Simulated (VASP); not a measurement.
Method: PBEsol GGA, VASP's PBE PAW potentials (set 64) (plane waves; VASP).

The input files of a VASP run:

**INCAR**
```
! general
SYSTEM=C
PREC  =Accurate
ENCUT =520
LREAL =.False.
LASPH =.True.

! electronic loop
EDIFF =1E-6
NELM  =100
ALGO  =Normal

! smearing
ISMEAR=0
SIGMA =0.05

! functional
GGA   =PS

! ions
ISIF  =2

! output
LWAVE =.True.
LCHARG=.False.
LORBIT=11
```

**POSCAR**
```
C
1
    3.6629285860     0.0000000000     0.0000000000
    0.0000000000     2.5906223999     0.0000000000
    0.0000000000     0.0000000000     2.5039883486
C
4
Direct
  0.9998788749   0.0000000000   0.0000000000
  0.2501211251   0.0000000000   0.5000000000
  0.4998788749   0.5000000000   0.5000000000
  0.7501211251   0.5000000000   0.0000000000
```

**KPOINTS_OPT**
```
k-points along high-symmetry lines
15
Line-mode
Reciprocal
  0.000000   0.000000   0.000000 ! GAMMA
  0.500000   0.500000   0.000000 ! S

  0.000000   0.000000   0.000000 ! GAMMA
  0.000000   0.000000   0.500000 ! Z

  0.000000   0.000000   0.000000 ! GAMMA
  0.500000   0.000000   0.000000 ! X

  0.000000   0.000000   0.000000 ! GAMMA
  0.000000   0.500000   0.000000 ! Y

  0.000000   0.000000   0.000000 ! GAMMA
  0.500000   0.000000   0.500000 ! U

  0.000000   0.000000   0.000000 ! GAMMA
  0.000000   0.500000   0.500000 ! T

  0.500000   0.500000   0.000000 ! S
  0.500000   0.500000   0.500000 ! R

  0.000000   0.000000   0.500000 ! Z
  0.500000   0.500000   0.500000 ! R
```

KPOINTS:
```
K-points
0
gamma
 6 9 9
0 0 0
```

POTCAR, in this order: C (PBE.64 set). Program: vasp_std.

Output

File OSZICAR:
```
       N       E                     dE             d eps       ncg     rms          rms(c)
DAV:   1     0.288710045944E+02    0.28871E+02   -0.87257E+03  2400   0.131E+03
DAV:   2    -0.372709600415E+02   -0.66142E+02   -0.60957E+02  3448   0.210E+02
DAV:   3    -0.394877787885E+02   -0.22168E+01   -0.22033E+01  3144   0.376E+01
DAV:   4    -0.395089218499E+02   -0.21143E-01   -0.21116E-01  2976   0.400E+00
DAV:   5    -0.395093479367E+02   -0.42609E-03   -0.42565E-03  3076   0.496E-01    0.745E+00
DAV:   6    -0.386525736741E+02    0.85677E+00   -0.56844E-01  2700   0.589E+00    0.440E+00
DAV:   7    -0.383522066509E+02    0.30037E+00   -0.65898E-01  2740   0.648E+00    0.869E-01
DAV:   8    -0.383527506643E+02   -0.54401E-03   -0.12046E-02  3036   0.933E-01    0.369E-02
DAV:   9    -0.383527898237E+02   -0.39159E-04   -0.11617E-04  2896   0.105E-01    0.240E-02
DAV:  10    -0.383528065366E+02   -0.16713E-04   -0.11255E-05  2972   0.345E-02    0.341E-03
DAV:  11    -0.383528060885E+02    0.44808E-06   -0.47611E-07  2056   0.607E-03
   1 F= -.38352806E+02 E0= -.38352806E+02  d E =-.262082E-14
       N       E                     dE             ncg
       N       E                     dE             ncg
```

**OUTCAR**
```
------------------------ aborting loop because EDIFF is reached ----------------------------------------
  FORCE on cell =-STRESS in cart. coord.  units (eV):
  Direction    XX          YY          ZZ          XY          YZ          ZX
  --------------------------------------------------------------------------------------
  Total       -4.7705751     -5.0754187      0.1208471      0.0000000      0.0000000      0.0000000
  in kB     -321.6743632   -342.2296137      8.1485835      0.0000000      0.0000000      0.0000000
  external PRESSURE =    -218.5851311 kB  Pullay stress =       0.0000000 kB
  volume of cell :       23.76
      direct lattice vectors                 reciprocal lattice vectors
     3.662928586  0.000000000  0.000000000     0.273005596  0.000000000  0.000000000
     0.000000000  2.590622400  0.000000000     0.000000000  0.386007625  0.000000000
     0.000000000  0.000000000  2.503988349     0.000000000  0.000000000  0.399362881
 POSITION                                       TOTAL-FORCE (eV/Angst)
 -----------------------------------------------------------------------------------
      3.66248      0.00000      0.00000        -0.001286     -0.000000      0.000000
      0.91618      0.00000      1.25199         0.001286      0.000000     -0.000000
      1.83102      1.29531      1.25199        -0.001286     -0.000000      0.000000
      2.74764      1.29531      0.00000         0.001286     -0.000000     -0.000000
 -----------------------------------------------------------------------------------
    total drift:                                0.000000      0.000000     -0.000000
  FREE ENERGIE OF THE ION-ELECTRON SYSTEM (eV)
  ---------------------------------------------------
  free  energy   TOTEN  =       -38.3528060885 eV

  energy  without entropy=      -38.3528060885  energy(sigma->0) =      -38.35280609

 total charge

# of ion       s       p       d       tot
------------------------------------------
    1        0.817   1.695   0.000   2.512
    2        0.817   1.695   0.000   2.512
    3        0.817   1.695   0.000   2.512
    4        0.817   1.695   0.000   2.512
--------------------------------------------------
tot          3.268   6.779   0.000  10.047
```
(Selected blocks of OUTCAR.)

The compound is C in the diamond structure. This cell is a film held at an in-plane strain of +3 % and +3 %.
